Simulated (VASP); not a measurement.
All values below come from PBEsol GGA, VASP's PBE PAW potentials (set 64) (plane waves; VASP).

VASP input:

### POSCAR
```
Cs(CoAs)2
8.004360
 -0.2374389708   0.2374389708   0.9419370193
  0.2374389708  -0.2374389708   0.9419370193
  0.2374389708   0.2374389708  -0.9419370193
Cs Co As
1 2 2
Cartesian
  0.0000000000   0.0000000000   0.0000000000
 -0.0000000000   0.2374389708   0.4709685097
  0.2374389708   0.0000000000   0.4709685097
  0.0000000000  -0.0000000000   0.6330005157
  0.0000000000  -0.0000000000   1.2508735229
```

File KPOINTS:
```
Automatic mesh
0
Gamma
4 4 4
0 0 0
```

**INCAR**
```
SYSTEM = Cs(CoAs)2
PREC = Accurate; ENCUT = 300; LREAL = F
LASPH = T
EDIFF = 1E-6; NELM = 100; ALGO = Normal
LMAXMIX = 4
ISMEAR = 0; SIGMA = 0.136
GGA = PS
ISIF = 2
LWAVE = F; LCHARG = F
```

POTCAR, in this order: Cs_sv Co As (PBE.64 set). Program: vasp_std.

What VASP printed:

OSZICAR:
```
       N       E                     dE             d eps       ncg     rms          rms(c)
DAV:   1     0.199973139600E+03    0.19997E+03   -0.11316E+04   572   0.105E+03
DAV:   2    -0.922244536738E+01   -0.20920E+03   -0.20400E+03   590   0.285E+02
DAV:   3    -0.313459091945E+02   -0.22123E+02   -0.21698E+02   790   0.963E+01
DAV:   4    -0.319859439116E+02   -0.64003E+00   -0.63863E+00   660   0.165E+01
DAV:   5    -0.320023820679E+02   -0.16438E-01   -0.16435E-01   708   0.254E+00    0.171E+01
DAV:   6    -0.399530369025E+02   -0.79507E+01   -0.87266E+01   784   0.121E+02    0.276E+01
DAV:   7    -0.285512453219E+02    0.11402E+02   -0.33192E+01   720   0.916E+01    0.281E+00
DAV:   8    -0.288373886708E+02   -0.28614E+00   -0.44499E+00   644   0.110E+01    0.268E+00
DAV:   9    -0.287295340175E+02    0.10785E+00   -0.40200E-01   816   0.733E+00    0.513E-01
DAV:  10    -0.287284365761E+02    0.10974E-02   -0.59631E-02   692   0.119E+00    0.210E-01
DAV:  11    -0.287284250087E+02    0.11567E-04   -0.34116E-03   672   0.512E-01    0.147E-01
DAV:  12    -0.287282762722E+02    0.14874E-03   -0.76435E-04   770   0.230E-01    0.181E-02
DAV:  13    -0.287282802747E+02   -0.40025E-05   -0.58143E-05   632   0.470E-02    0.193E-02
DAV:  14    -0.287282780036E+02    0.22711E-05   -0.74291E-06   530   0.222E-02    0.616E-03
DAV:  15    -0.287282780245E+02   -0.20931E-07   -0.32736E-06   556   0.195E-02
   1 F= -.28728278E+02 E0= -.28716346E+02  d E =-.238650E-01
```

File OUTCAR:
```
------------------------ aborting loop because EDIFF is reached ----------------------------------------
  FORCE on cell =-STRESS in cart. coord.  units (eV):
  Direction    XX          YY          ZZ          XY          YZ          ZX
  --------------------------------------------------------------------------------------
  Total       -1.7739573     -1.7739573     -1.6863989      0.0000000     -0.0000000     -0.0000000
  in kB      -26.0908391    -26.0908391    -24.8030563      0.0000000     -0.0000000     -0.0000000
  external PRESSURE =     -25.6615782 kB  Pullay stress =       0.0000000 kB
  volume of cell :      108.93
      direct lattice vectors                 reciprocal lattice vectors
    -1.900547000  1.900547000  7.539603000     0.000000000  0.263082155  0.066316489
     1.900547000 -1.900547000  7.539603000     0.263082155  0.000000000  0.066316489
     1.900547000  1.900547000 -7.539603000     0.263082155  0.263082155  0.000000000
 POSITION                                       TOTAL-FORCE (eV/Angst)
 -----------------------------------------------------------------------------------
      0.00000      0.00000      0.00000         0.000000      0.000000      0.000000
     -0.00000      1.90055      3.76980         0.000000      0.000000      0.000000
      1.90055     -0.00000      3.76980         0.000000      0.000000      0.000000
      0.00000      0.00000      5.06676        -0.000000     -0.000000     -0.105150
      0.00000      0.00000     10.01244         0.000000      0.000000      0.105150
 -----------------------------------------------------------------------------------
    total drift:                                0.000000     -0.000000      0.000000
  FREE ENERGIE OF THE ION-ELECTRON SYSTEM (eV)
  ---------------------------------------------------
  free  energy   TOTEN  =       -28.7282780245 eV

  energy  without entropy=      -28.7044130454  energy(sigma->0) =      -28.71634553
```
(Selected blocks of OUTCAR.)

At this cut-off the stress carries a Pulay error, which pulls relaxed volumes low.

The structure comes from a computed database's Co2CsAs2 entry (I4/mmm); how it stands against other phases isn't given here. The cell was not relaxed at this level. The k-mesh is coarse (spacing up to 0.58 per Å, 2π included), so the numbers may not be converged in it. The run is one of a series of settings (KPOINTS 4×4×4 Γ-centred mesh against the base run), some of them coarse on purpose. The run is not spin-polarised, so no magnetic state was tried. The electron count is odd and the run is not spin-polarised, which forces a metal. VASP warned that the highest band is occupied, so more bands are needed.
